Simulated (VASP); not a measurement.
Consider the following.

```xyz
5
Lattice="4.5129 0.0000 0.0000 -2.2564 3.9083 0.0000 0.0000 0.0000 7.7399" Properties=species:S:1:pos:R:3 pbc="T T T"
Sr     0.0000     0.0000     0.0000
Zn     2.2564     1.3027     2.8340
Zn     0.0000     2.6055     4.9059
Sb     0.0000     2.6055     2.1055
Sb     2.2564     1.3027     5.6344
```

All values below come from PBE GGA + U (Dudarev), VASP's PBE PAW potentials (set 64) (plane waves; VASP). Settings: 400 eV cut-off, 7×7×4 Γ-centred mesh, first-order Methfessel-Paxton smearing of 0.10 eV, potentials Sr_sv Zn Sb, U − J: Zn 5.00 eV.

Problem. Estimate the energy per atom (σ→0), largest force.

Solution. 
```yaml
energy per atom (σ→0): -2.709 eV/atom
largest_force: 0.051 eV/Å
```

The absolute energy has meaning only against runs of the same code, potentials and settings.

The structure comes from a computed database's SrZn2Sb2 entry (P-3m1); how it stands against other phases isn't given here. The cell was not relaxed at this level. The run is one of a series of settings (LDAU = .TRUE., LDAUJ = 0 0 0, LDAUL = -1 2 -1, LDAUTYPE = 2, LDAUU = 0 5.0 0 against the base run), some of them coarse on purpose.
